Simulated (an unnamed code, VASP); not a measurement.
**Au (Au wire along [100], 9 atoms a period) in two plane-wave programs**

Wanted: the spread between two codes on one cell, functional and k mesh. Of the first pair: The structure shown is the start of the unnamed-code relaxation below; VASP solves that cell, so the two are compared at the walk's first step.

Calculated with the unnamed code; plane waves, with VASP 6.6.1 beside it; PBE.

### Step 1. Starting point

The cell holds 9 atoms: 9 Au. Its edges and angles: a = 10.960 Å, b = 10.960 Å, c = 4.160 Å, α = 90.0°, β = 90.0°, γ = 90.0°. Vacuum lies along a and b. The structure's axis is c.

### Step 2. The unnamed code: relaxation, PBE

The unnamed code runs on its PAW soft_1 files.

The two programs are compared at the cell with which this relaxation starts, whose forces are those of its first step.

Input file input.yaml:

```yaml
crystal:
  lattice:
    - [10.96, 0.0, 0.0]
    - [0.0, 10.96, 0.0]
    - [0.0, 0.0, 4.16]
  atoms:
    - { symbol: Au, position: [0.310218978, 0.310218978, 0.0] }
    - { symbol: Au, position: [0.310218978, 0.689781022, 0.0] }
    - { symbol: Au, position: [0.5, 0.5, 0.0] }
    - { symbol: Au, position: [0.689781022, 0.310218978, 0.0] }
    - { symbol: Au, position: [0.689781022, 0.689781022, 0.0] }
    - { symbol: Au, position: [0.310218978, 0.5, 0.5] }
    - { symbol: Au, position: [0.5, 0.310218978, 0.5] }
    - { symbol: Au, position: [0.5, 0.689781022, 0.5] }
    - { symbol: Au, position: [0.689781022, 0.5, 0.5] }
kpoints:
  mp_grid: { grid: [1, 1, 20] }
scf:
  occupations: { method: fermi_dirac, width: 0.05 }
hamiltonian:
  xc: pbe
  pseudopotentials: { kind: paw, paw: { folder: soft_1 } }
relax:
  cell: { fix: [a, b, alpha, beta, gamma] }
  max_steps: 45
  f_tol: 0.03
```

Started as:

```
$ dft run input.yaml --threads 4 --pin off --max-ram 16384MiB --backend cpu --events-out ev --progress --plain --runs-dir out
```

Numbers of over 12 decimals in the logs are rounded to 6 here.

Log:

```text
Engine: dft, aarch64-unknown-linux-gnu
Pseudopotentials: kind: paw
Pseudopotential: Au, paw, valence charge 19, recommended cutoff 420 eV (normal), soft_1/Au.paw
Functional definition: PBE
  parameter kappa = 0.804
  parameter beta = 0.066725
  exchange = pbe_x(kappa = kappa, mu = beta*pi^2/3)
  correlation = pbe_c(beta = beta)
Crystal: 9 atoms, lattice volume = 499.706 Å³
Basis set: ecut = 420 eV, 9757 PW (Γ), exchange–correlation on 150×150×60 points (8 copies of the dense FFT grid, shifted against one another)
Bands: 103, of which v1, the nominal top of the filled ones, is band 86 counted from 1 (85 counted from 0)
Symmetry: 16 space group operations
Space group: P4/mmm (ITA 123), of the structure as read, at distance tolerance 7.9e-5 Å
k-points: 11 of 20
Non-local potential: Au, projectors of the file, l = 0: 3, l = 1: 2, l = 2: 2, l = 3: 1
PAW form: soft (Blöchl's): semilocal exchange-correlation on the pseudo side does not see the compensation charge
PAW one-centre angular grid: Au, 590 points (default); XC on 64 Gauss nodes
Initial density: superposition of atomic densities (neutral atoms: chi_scale 0, normalization atom)
Initial wavefunctions: pseudopotential atomic-orbital guess
Functional: x = pbe(κ = 0.804, μ = 0.219515), c = pbe(β = 0.066725)
SCF iter   1: F=—  HF=-118355.914782 eV  |F-HF|=—  |Δ(HF+E_count)|=         —  Δρ=2.92e-2  dr2=5.37e0  ethr=3.10e-3  ⟨swp⟩=6.0  Hψ=4297  notcnv=0  defer=24
preconditioner: auto → LDOS  [metal: Δε(μ)=0.018 eV  Ē_g=6.808 eV  σ=0.050 eV  W_gap=0.09  n_scr=94 (ndim 8)  ℏωp=16.5 eV  f_vac=0.553  D(μ)=5.42/eV (n_scr^D=20)  β→1.0]
SCF iter   2: F=—  HF=-118356.021698 eV  |F-HF|=—  |Δ(HF+E_count)|=   1.07e-1  Δρ=3.10e-2  dr2=5.46e0  ethr=3.10e-3  ⟨swp⟩=3.0  Hψ=2323  notcnv=0  defer=103
SCF iter   3: F=—  HF=-118354.419463 eV  |F-HF|=—  |Δ(HF+E_count)|=    1.60e0  Δρ=3.07e-3  dr2=6.38e-2  ethr=3.10e-3  ⟨swp⟩=2.0  Hψ=1945  notcnv=0  defer=101
SCF iter   4: F=—  HF=-118354.412961 eV  |F-HF|=—  |Δ(HF+E_count)|=   6.50e-3  Δρ=1.61e-3  dr2=3.06e-2  ethr=3.73e-5  ⟨swp⟩=2.2  Hψ=2151  notcnv=0  defer=101
SCF iter   5: F=—  HF=-118354.407750 eV  |F-HF|=—  |Δ(HF+E_count)|=   5.21e-3  Δρ=5.00e-4  dr2=1.60e-3  ethr=1.79e-5  ⟨swp⟩=2.0  Hψ=1645  notcnv=0  defer=101
SCF iter   6: F=—  HF=-118354.407941 eV  |F-HF|=—  |Δ(HF+E_count)|=   1.91e-4  Δρ=1.27e-4  dr2=1.19e-4  ethr=9.36e-7  ⟨swp⟩=2.0  Hψ=1624  notcnv=0  defer=101
SCF iter   7: F=—  HF=-118354.407947 eV  |F-HF|=—  |Δ(HF+E_count)|=   5.77e-6  Δρ=4.03e-5  dr2=1.06e-5  ethr=6.97e-8  ⟨swp⟩=2.0  Hψ=1585  notcnv=0  defer=101
SCF iter   8: F=—  HF=-118354.407681 eV  |F-HF|=—  |Δ(HF+E_count)|=   2.66e-4  Δρ=1.32e-5  dr2=1.13e-6  ethr=6.22e-9  ⟨swp⟩=2.3  Hψ=1610  notcnv=0  defer=101
SCF iter   9: F=—  HF=-118354.407682 eV  |F-HF|=—  |Δ(HF+E_count)|=   5.96e-7  Δρ=5.89e-6  dr2=2.38e-7  ethr=6.63e-10  ⟨swp⟩=2.1  Hψ=1587  notcnv=0  defer=101
SCF iter  10: F=-118354.407682 eV  HF=-118354.407682 eV  |F-HF|=4.45e-9  |Δ(HF+E_count)|=   2.06e-8  Δρ=1.62e-6  dr2=1.82e-8  ethr=5.85e-11  ⟨swp⟩=4.8  Hψ=3728  notcnv=0
SCF 1 converged in 10 iterations: F = -118354.407682 eV  dr2 = 1.82e-8
  greatest PAW one-centre occupation: 1.000 electrons in one spin orbital (limit 2), on the Au atom at site 2 (counted from 0), in its partial waves of l = 0
relax step   1: F+E_penalty+E_count = -118354.40768158 eV  Δ(F+E_penalty+E_count) = +0.000e0 eV  max|allowed force component| = 7.686e-1 eV/Å  Δτ_max = 0.0000 Å  P = -2.686 GPa  Ω = 499.706 Å³  fix = [a, b, alpha, beta, gamma]  reactions: a -2.076, b -2.076 GPa  (10 SCF iters, dr2 threshold 1.00e-7 eV, accepted)
[...]
relax step  11: F+E_penalty+E_count = -118357.15045574 eV  Δ(F+E_penalty+E_count) = -8.065e-2 eV  max|allowed force component| = 2.893e-2 eV/Å  Δτ_max = 0.0964 Å  P = +0.031 GPa  Ω = 330.642 Å³  energy of the carried Pulay correction = +2.551e-2 eV  fix = [a, b, alpha, beta, gamma]  reactions: a -0.015, b -0.015 GPa  (10 SCF iters, accepted)
[...]
relax step  12: F+E_penalty+E_count = -118357.15152704 eV  Δ(F+E_penalty+E_count) = -1.071e-3 eV  max|allowed force component| = 2.330e-3 eV/Å  Δτ_max = 0.0102 Å  P = -0.128 GPa  Ω = 330.466 Å³  energy of the carried Pulay correction = +2.555e-2 eV  fix = [a, b, alpha, beta, gamma]  reactions: a -0.209, b -0.209 GPa  (6 SCF iters, dr2 threshold 3.87e-8 eV, accepted)
[...]
relax step  13: F+E_penalty+E_count = -118357.14401024 eV  Δ(F+E_penalty+E_count) = +7.517e-3 eV  max|allowed force component| = 2.361e-3 eV/Å  Δτ_max = 0.0000 Å  P = -0.145 GPa  Ω = 330.466 Å³  fix = [a, b, alpha, beta, gamma]  reactions: a -0.225, b -0.225 GPa  stress off target by 1.41e-2 GPa on what of the cell is left free  SCF on the basis re-selected at this cell (its energy is not comparable with the rows above)  (7 SCF iters)
basis re-selected at this cell: Δ(F+E_penalty+E_count) = +7.517e-3 eV, ΔP = -0.018 GPa vs the last step (what re-selecting the basis moved, of the pressure what is left beyond the Pulay correction that the steps carried, after the strain that the cell walked since its last selection, with what the two solves' SCF thresholds leave and, on support functions, any second-order correction that the steps lacked; it is no measure of the basis error at this ecutwfc). The dense FFT grid was sized anew with the basis: this SCF ran on 75×75×20 points, the steps before it on 75×75×30, so part of this shift can come from that change (see relax.cell in the input reference). [rest of the remark cut]
SCF converged after 7 iterations
Free energy (F): -118357.144010 eV
Harris-Foulkes:  -118357.144010 eV  (|F-HF|=4.37e-11)
Internal energy: -118357.117807 eV  (E = F + TS)
E sigma→0 (E₀):  -118357.130909 eV
Entropy (-TS):   -0.026203 eV (-2.911 meV/atom)
Fermi energy:    6.435383 eV
--- Per-component energies (eV) ---
  E_band       = -4141.478539
  E_kinetic    = 5199.452096
  E_local      = -55686.507951  (includes V_loc(G=0)·N_el)
  E_nonlocal   = 882.790108
  E_hartree    = 25688.573119
  E_xc         = -1930.047445
  E_vxc        = -2341.879687  (∫ρ·V_xc dr)
  E_paw        = -87587.505787  (= ΣΔE_a)
  E_vpaw       = -3572.493998  (= ΣTr[D̂ρ^β])
  E_aug_tail   = 0.014375  (compensation charges beyond the density's cutoff)
  E_ewald      = -4923.886323
  E_smearing   = -0.026203  (= −TS)
  E_closure    = 0.000000  (closes the sum)
  Σ components = -118357.144010   (vs F -118357.144010, Δ=0.00e0)
--- Forces (eV/Å), atoms counted from 1 ---
  atom   1  Au    -0.00230269    -0.00230269     0.00000000
  atom   2  Au    -0.00230269     0.00230269     0.00000000
  atom   3  Au     0.00000000     0.00000000     0.00000000
  atom   4  Au     0.00230269    -0.00230269     0.00000000
  atom   5  Au     0.00230269     0.00230269     0.00000000
  atom   6  Au    -0.00236119     0.00000000    -0.00000000
  atom   7  Au     0.00000000    -0.00236119     0.00000000
  atom   8  Au    -0.00000000     0.00236119     0.00000000
  atom   9  Au     0.00236119     0.00000000     0.00000000
  max |Σ_I F_I| component: 8.67e-19 eV/Å
--- Stress (GPa, compression-positive) ---
       -0.224981      -0.000000       0.000000
       -0.000000      -0.224981       0.000000
        0.000000       0.000000       0.014098
  P = ⅓ Tr σ = -0.1453 GPa (-1.453 kbar)
--- Relaxed structure (12 steps of the walk, 11 accepted, 1 SCFs on fresh bases) ---
  F+E_penalty+E_count = -118357.14401024 eV   max|allowed force component| = 2.361e-3 eV/Å   (the final SCF, on the basis selected at the relaxed cell)
  cell:  # Å, volume = 330.4661 Å³
    - [10.96, 0.0, 0.0]
    - [0.0, 10.96, 0.0]
    - [0.0, 0.0, 2.751096]
  atoms:
    - { symbol: Au, position: [0.280917, 0.280917, 0.0] }
    - { symbol: Au, position: [0.280917, 0.719083, 0.0] }
    - { symbol: Au, position: [0.500000, 0.500000, 0.0] }
    - { symbol: Au, position: [0.719083, 0.280917, 0.0] }
    - { symbol: Au, position: [0.719083, 0.719083, 0.0] }
    - { symbol: Au, position: [0.247313, 0.500000, 0.5] }
    - { symbol: Au, position: [0.500000, 0.247313, 0.5] }
    - { symbol: Au, position: [0.500000, 0.752687, 0.5] }
    - { symbol: Au, position: [0.752687, 0.500000, 0.5] }
```

Run time: 2 min. Hardware: 4 threads of Arm Neoverse V1, shared host; peak memory 1.4 GiB.

[end of part 1 of 2]

[Lines on the potential files, build, host, timing and source positions are cut from VASP's logs without a mark.]

[Logs are printed without paths, hosts, clocks, repeated set-up lines and the standing remarks that a program may print on its own settings, such as how far it seeks lower states.]

[Hosts, paths, dates, database ids (printed as entryN), source tags and the programs' standing remarks are cut or masked in the printed files.]

[VASP runs that did not converge can be left out without a line of their own.]
